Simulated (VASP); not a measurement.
All values below come from r2SCAN meta-GGA, VASP's PBE PAW potentials (set 64) (plane waves; VASP 6.6.1).

VASP ran on this input.

KPOINTS:
```
kpoints
0
G
6 6 1
0 0 0
```

### INCAR
```
# general
SYSTEM  = ZrO2(111) slab
PREC    = Normal
ENCUT   = 450   # plane-wave cut-off (eV)
LREAL   = F
LASPH   = T   # aspherical one-centre terms

# electronic loop
EDIFF   = 1E-5
NELM    = 100   # most electronic steps
NELMIN  = 4
ALGO    = Normal   # blocked Davidson
LMAXMIX = 4
LMIXTAU = T

# smearing
ISMEAR  = 0
SIGMA   = 0.05

# functional
METAGGA = R2SCAN

# ions
IBRION  = 2   # conjugate gradients
NSW     = 50
ISIF    = 2
EDIFFG  = -0.03   # ionic stop

# output
LWAVE   = T
LCHARG  = F

# other
LDIPOL  = T
IDIPOL  = 3
DIPOL   = 0.5 0.5 0.5
```

### POSCAR
```
ZrO2(111) slab
1.0
  3.6005502199   0.0000000000   0.0000000000
 -1.8002751100   3.1181678414   0.0000000000
  0.0000000000   0.0000000000  26.7650812804
O Zr
8 4
Cartesian
 -0.0000018003   2.0787796003   8.2378370117
  0.0000000000   0.0000000000  11.1776600094
  1.8002769102   1.0393882411   9.7077485106
  1.8002769102   1.0393882411  14.1175097722
 -0.0000018003   2.0787796003  12.6475715082
 -0.0000018003   2.0787796003  17.0573327698
  0.0000000000   0.0000000000  15.5874212710
  1.8002769102   1.0393882411  18.5272442687
  0.0000000000   0.0000000000   8.9727793786
  1.8002769102   1.0393882411  11.9126291414
 -0.0000018003   2.0787796003  14.8524521390
  0.0000000000   0.0000000000  17.7923019018
```

POTCAR, in this order: O Zr_sv (PBE.64 set). Program: vasp_std.

The resulting files:

OSZICAR:
```
...
DAV:   3    -0.182009608933E+03    0.22159E-02   -0.12388E-02  1068   0.705E-01    0.175E-01
DAV:   4    -0.182007195862E+03    0.24131E-02   -0.96958E-03   812   0.568E-01    0.692E-02
DAV:   5    -0.182010669906E+03   -0.34740E-02   -0.63549E-03   825   0.495E-01    0.310E-02
DAV:   6    -0.182013102543E+03   -0.24326E-02   -0.18209E-03   811   0.283E-01    0.281E-02
DAV:   7    -0.182013290817E+03   -0.18827E-03   -0.18313E-04   867   0.844E-02    0.172E-02
DAV:   8    -0.182013045798E+03    0.24502E-03   -0.10131E-04   713   0.731E-02    0.129E-02
DAV:   9    -0.182013111252E+03   -0.65454E-04   -0.92588E-05   690   0.676E-02    0.490E-03
DAV:  10    -0.182013164645E+03   -0.53393E-04   -0.16507E-05   534   0.313E-02    0.256E-03
DAV:  11    -0.182013226422E+03   -0.61777E-04   -0.17296E-05   554   0.291E-02    0.279E-03
DAV:  12    -0.182013112330E+03    0.11409E-03   -0.50447E-06   442   0.171E-02    0.139E-03
DAV:  13    -0.182013272838E+03   -0.16051E-03   -0.45231E-06   426   0.162E-02    0.118E-03
DAV:  14    -0.182013230176E+03    0.42663E-04   -0.19158E-06   412   0.972E-03    0.124E-03
DAV:  15    -0.182013222107E+03    0.80684E-05   -0.11124E-06   411   0.751E-03
   4 F= -.18201322E+03 E0= -.18201322E+03  d E =-.111808E-01
       N       E                     dE             d eps       ncg     rms          rms(c)
DAV:   1    -0.182013216057E+03    0.14118E-04   -0.21464E-02   800   0.690E-01    0.301E-02
DAV:   2    -0.182013390221E+03   -0.17416E-03   -0.38761E-04   914   0.992E-02    0.170E-02
DAV:   3    -0.182013205478E+03    0.18474E-03   -0.58147E-05   788   0.532E-02    0.957E-03
DAV:   4    -0.182013330743E+03   -0.12526E-03   -0.49300E-05   722   0.456E-02    0.417E-03
DAV:   5    -0.182013436943E+03   -0.10620E-03   -0.31015E-05   682   0.390E-02    0.208E-03
DAV:   6    -0.182013302388E+03    0.13455E-03   -0.18019E-05   563   0.326E-02    0.189E-03
DAV:   7    -0.182013140697E+03    0.16169E-03   -0.41291E-06   422   0.154E-02    0.139E-03
DAV:   8    -0.182013288108E+03   -0.14741E-03   -0.26726E-06   411   0.116E-02    0.118E-03
DAV:   9    -0.182013207616E+03    0.80493E-04   -0.19882E-06   412   0.940E-03    0.923E-04
DAV:  10    -0.182013207544E+03    0.71268E-07   -0.73045E-07   411   0.611E-03
   5 F= -.18201321E+03 E0= -.18201321E+03  d E =-.111662E-01
       N       E                     dE             d eps       ncg     rms          rms(c)
DAV:   1    -0.182012963125E+03    0.24449E-03   -0.12629E+00   798   0.603E+00    0.183E-01
DAV:   2    -0.182013737422E+03   -0.77430E-03   -0.28246E-02   956   0.944E-01    0.118E-01
DAV:   3    -0.182013914320E+03   -0.17690E-03   -0.28232E-03  1098   0.304E-01    0.878E-02
DAV:   4    -0.182014046145E+03   -0.13183E-03   -0.87836E-04   865   0.175E-01    0.469E-02
DAV:   5    -0.182013868326E+03    0.17782E-03   -0.59214E-04   924   0.173E-01    0.215E-02
DAV:   6    -0.182014196860E+03   -0.32853E-03   -0.22855E-04   832   0.939E-02    0.112E-02
DAV:   7    -0.182014088052E+03    0.10881E-03   -0.10573E-04   712   0.682E-02    0.876E-03
DAV:   8    -0.182014268412E+03   -0.18036E-03   -0.31998E-05   632   0.413E-02    0.536E-03
DAV:   9    -0.182014204519E+03    0.63894E-04   -0.20484E-05   576   0.302E-02    0.233E-03
DAV:  10    -0.182014279779E+03   -0.75261E-04   -0.76909E-06   506   0.180E-02    0.181E-03
DAV:  11    -0.182014174085E+03    0.10569E-03   -0.34335E-06   444   0.131E-02    0.100E-03
DAV:  12    -0.182014181967E+03   -0.78823E-05   -0.12460E-06   414   0.705E-03
   6 F= -.18201418E+03 E0= -.18201418E+03  d E =-.974422E-03
       N       E                     dE             d eps       ncg     rms          rms(c)
DAV:   1    -0.182014391923E+03   -0.21784E-03   -0.15733E-01   798   0.212E+00    0.651E-02
DAV:   2    -0.182013933635E+03    0.45829E-03   -0.38361E-03   940   0.350E-01    0.418E-02
DAV:   3    -0.182014401326E+03   -0.46769E-03   -0.44884E-04  1020   0.123E-01    0.304E-02
DAV:   4    -0.182014232093E+03    0.16923E-03   -0.20925E-04   752   0.925E-02    0.156E-02
DAV:   5    -0.182014540022E+03   -0.30793E-03   -0.11745E-04   818   0.763E-02    0.760E-03
DAV:   6    -0.182014443014E+03    0.97008E-04   -0.56095E-05   688   0.502E-02    0.426E-03
DAV:   7    -0.182014502560E+03   -0.59546E-04   -0.23681E-05   580   0.339E-02    0.349E-03
DAV:   8    -0.182014509622E+03   -0.70621E-05   -0.62452E-06   464   0.181E-02
   7 F= -.18201451E+03 E0= -.18201451E+03  d E =-.130208E-02
       N       E                     dE             d eps       ncg     rms          rms(c)
DAV:   1    -0.182014717501E+03   -0.21494E-03   -0.16534E-01   798   0.212E+00    0.716E-02
DAV:   2    -0.182014486021E+03    0.23148E-03   -0.38415E-03   809   0.306E-01    0.438E-02
DAV:   3    -0.182014522973E+03   -0.36953E-04   -0.74285E-04   824   0.147E-01    0.277E-02
DAV:   4    -0.182015022841E+03   -0.49987E-03   -0.35379E-04   768   0.108E-01    0.159E-02
DAV:   5    -0.182014745904E+03    0.27694E-03   -0.27970E-04   699   0.879E-02    0.870E-03
DAV:   6    -0.182015052545E+03   -0.30664E-03   -0.28695E-05   680   0.354E-02    0.569E-03
DAV:   7    -0.182014965856E+03    0.86690E-04   -0.17411E-05   535   0.278E-02    0.260E-03
DAV:   8    -0.182015038034E+03   -0.72178E-04   -0.74720E-06   481   0.193E-02    0.262E-03
DAV:   9    -0.182014998434E+03    0.39600E-04   -0.40046E-06   448   0.134E-02    0.140E-03
DAV:  10    -0.182015044331E+03   -0.45897E-04   -0.19498E-06   408   0.927E-03    0.104E-03
DAV:  11    -0.182015004717E+03    0.39614E-04   -0.16742E-06   408   0.886E-03    0.104E-03
DAV:  12    -0.182015007899E+03   -0.31818E-05   -0.70738E-07   408   0.573E-03
   8 F= -.18201501E+03 E0= -.18201501E+03  d E =-.498277E-03
       N       E                     dE             d eps       ncg     rms          rms(c)
DAV:   1    -0.182014417151E+03    0.58757E-03   -0.40413E-01   798   0.331E+00    0.112E-01
DAV:   2    -0.182013777544E+03    0.63961E-03   -0.90870E-03   803   0.468E-01    0.690E-02
DAV:   3    -0.182015214214E+03   -0.14367E-02   -0.14509E-03   839   0.194E-01    0.428E-02
DAV:   4    -0.182014953237E+03    0.26098E-03   -0.71297E-04   798   0.138E-01    0.249E-02
DAV:   5    -0.182014781822E+03    0.17142E-03   -0.62910E-04   782   0.126E-01    0.136E-02
DAV:   6    -0.182015258476E+03   -0.47665E-03   -0.67733E-05   736   0.499E-02    0.824E-03
DAV:   7    -0.182015224826E+03    0.33650E-04   -0.28805E-05   676   0.317E-02    0.428E-03
DAV:   8    -0.182015380152E+03   -0.15533E-03   -0.11053E-05   521   0.235E-02    0.353E-03
DAV:   9    -0.182015327214E+03    0.52938E-04   -0.78727E-06   488   0.190E-02    0.147E-03
DAV:  10    -0.182015360478E+03   -0.33264E-04   -0.33588E-06   426   0.119E-02    0.149E-03
DAV:  11    -0.182015354438E+03    0.60404E-05   -0.11481E-06   408   0.723E-03
   9 F= -.18201535E+03 E0= -.18201535E+03  d E =-.844816E-03
       N       E                     dE             d eps       ncg     rms          rms(c)
DAV:   1    -0.182015499594E+03   -0.13912E-03   -0.13146E-01   806   0.169E+00    0.555E-02
DAV:   2    -0.182014838206E+03    0.66139E-03   -0.25796E-03   841   0.233E-01    0.296E-02
DAV:   3    -0.182015064487E+03   -0.22628E-03   -0.69641E-04   784   0.137E-01    0.193E-02
DAV:   4    -0.182015723278E+03   -0.65879E-03   -0.31535E-04   719   0.106E-01    0.106E-02
DAV:   5    -0.182015488197E+03    0.23508E-03   -0.20190E-04   687   0.778E-02    0.430E-03
DAV:   6    -0.182015648941E+03   -0.16074E-03   -0.27108E-05   696   0.326E-02    0.323E-03
DAV:   7    -0.182015660753E+03   -0.11811E-04   -0.16730E-05   642   0.235E-02    0.165E-03
DAV:   8    -0.182015575307E+03    0.85446E-04   -0.43544E-06   432   0.147E-02    0.160E-03
DAV:   9    -0.182015609299E+03   -0.33992E-04   -0.41745E-06   448   0.143E-02    0.950E-04
DAV:  10    -0.182015593758E+03    0.15541E-04   -0.26870E-06   424   0.109E-02    0.952E-04
DAV:  11    -0.182015591318E+03    0.24394E-05   -0.19660E-06   416   0.952E-03
  10 F= -.18201559E+03 E0= -.18201559E+03  d E =-.236881E-03
```

File OUTCAR:
```
------------------------ aborting loop because EDIFF is reached ----------------------------------------
  FORCE on cell =-STRESS in cart. coord.  units (eV):
  Direction    XX          YY          ZZ          XY          YZ          ZX
  --------------------------------------------------------------------------------------
  Total       -8.6300165     -8.6300159     -1.1919712      0.0000000      0.0000000     -0.0000000
  in kB      -46.0135013    -46.0134979     -6.3553490      0.0000000      0.0000000     -0.0000000
  external PRESSURE =     -32.7941160 kB  Pullay stress =       0.0000000 kB
  volume of cell :      300.49
      direct lattice vectors                 reciprocal lattice vectors
     3.600550220  0.000000000  0.000000000     0.277735329  0.160350573  0.000000000
    -1.800275110  3.118167841  0.000000000     0.000000000  0.320701146  0.000000000
     0.000000000  0.000000000 26.765081280     0.000000000  0.000000000  0.037362113
 POSITION                                       TOTAL-FORCE (eV/Angst)
 -----------------------------------------------------------------------------------
     -0.00000      2.07878      8.22248        -0.000000     -0.000000      0.007209
      3.60055      0.00000     11.15348         0.000000     -0.000000      0.010643
      1.80028      1.03939      9.74658         0.000000     -0.000000      0.010541
      1.80028      1.03939     14.13312        -0.000000      0.000000     -0.020809
     -0.00000      2.07878     12.63196         0.000000     -0.000000      0.020809
     -0.00000      2.07878     17.01850        -0.000000      0.000000     -0.010541
     -0.00000      0.00000     15.61160        -0.000000      0.000000     -0.010643
      1.80028      1.03939     18.54260        -0.000000      0.000000     -0.007209
     -1.80028      3.11817      9.00843        -0.000000      0.000000      0.019745
      1.80028      1.03939     11.89848         0.000000     -0.000000      0.015414
     -0.00000      2.07878     14.86660         0.000000      0.000000     -0.015414
      3.60055      0.00000     17.75665        -0.000000     -0.000000     -0.019745
 -----------------------------------------------------------------------------------
    total drift:                                0.000000      0.000000      0.000000
  FREE ENERGIE OF THE ION-ELECTRON SYSTEM (eV)
  ---------------------------------------------------
  free  energy   TOTEN  =      -182.0155913183 eV

  energy  without entropy=     -182.0155913183  energy(sigma->0) =     -182.01559132

 reached required accuracy - stopping structural energy minimisation
```
(Selected blocks of OUTCAR.)

**CONTCAR**
```
ZrO2(111) slab
   1.00000000000000
     3.6005502199000001    0.0000000000000000    0.0000000000000000
    -1.8002751100000001    3.1181678414000000    0.0000000000000000
     0.0000000000000000    0.0000000000000000   26.7650812804000005
  O               Zr
     8     4
Direct
     0.3333330000000032    0.6666669999999968    0.3072091656656265
     1.0000000000000000    0.0000000000000000    0.4167177583026773
     0.6666669999999968    0.3333330000000032    0.3641528122538992
     0.6666669999999968    0.3333330000000032    0.5280431622183903
     0.3333330000000032    0.6666669999999968    0.4719568377816097
     0.3333330000000032    0.6666669999999968    0.6358471877461007
     0.0000000000000000    0.0000000000000000    0.5832822416973227
     0.6666669999999968    0.3333330000000032    0.6927908343343735
     0.0000000000000000    1.0000000000000000    0.3365739044172678
     0.6666669999999968    0.3333330000000032    0.4445525187756698
     0.3333330000000032    0.6666669999999968    0.5554474812243302
     1.0000000000000000    0.0000000000000000    0.6634260955827321
```

At this cut-off the stress carries a Pulay error, which pulls relaxed volumes low.

The cell is a thin slab with vacuum, built from ZrO2 (fluorite, the high-temperature cubic form, which is unstable at 0 K; the monoclinic form is the stable one): (111) face.
